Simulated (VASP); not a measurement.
OSZICAR of a VASP run on BaSnO3 (cubic perovskite):

**OSZICAR**
```
       N       E                     dE             d eps       ncg     rms          rms(c)
DAV:   1     0.461908841359E+03    0.46191E+03   -0.21525E+04  1034   0.220E+03
DAV:   2     0.131730148329E+02   -0.44874E+03   -0.43790E+03  1180   0.562E+02
DAV:   3    -0.356505777174E+02   -0.48824E+02   -0.48228E+02  1225   0.167E+02
DAV:   4    -0.374610779125E+02   -0.18105E+01   -0.18056E+01  1250   0.331E+01
DAV:   5    -0.375190399891E+02   -0.57962E-01   -0.57935E-01  1480   0.546E+00    0.128E+01
DAV:   6    -0.334175531609E+02    0.41015E+01   -0.23161E+01  1426   0.615E+01    0.600E+00
DAV:   7    -0.333868026344E+02    0.30751E-01   -0.14876E+00  1182   0.766E+00    0.305E+00
DAV:   8    -0.333329346245E+02    0.53868E-01   -0.26220E-01  1468   0.388E+00    0.673E-01
DAV:   9    -0.333229827172E+02    0.99519E-02   -0.63520E-02  1518   0.222E+00    0.141E-01
DAV:  10    -0.333233905420E+02   -0.40782E-03   -0.43326E-03  1443   0.768E-01    0.606E-02
DAV:  11    -0.333233953697E+02   -0.48278E-05   -0.10694E-03  1583   0.297E-01    0.346E-02
DAV:  12    -0.333233737221E+02    0.21648E-04   -0.10514E-04  1343   0.763E-02    0.136E-02
DAV:  13    -0.333233719517E+02    0.17705E-05   -0.14910E-05  1391   0.231E-02    0.158E-03
DAV:  14    -0.333233717380E+02    0.21370E-06   -0.67412E-07  1271   0.690E-03    0.137E-03
DAV:  15    -0.333233716931E+02    0.44910E-07   -0.34889E-08   646   0.143E-03
   1 F= -.33323372E+02 E0= -.33323372E+02  d E =-.541832E-08
```

Question: Which electronic solver shows in the log?

Answer: It is blocked Davidson (ALGO = Normal, or the opening steps of other solvers). The INCAR had ALGO = Normal.

Question: Can the final energy be trusted as converged?

Answer: Self-consistency was reached. It stopped with EDIFF = 1E-7, NELM = 100 (PBEsol GGA, plane waves, VASP's PBE PAW potentials (set 64)).

The compound is BaSnO3 in the cubic perovskite structure. This cell is one point of a volume scan, at 1.03 of the reference volume.
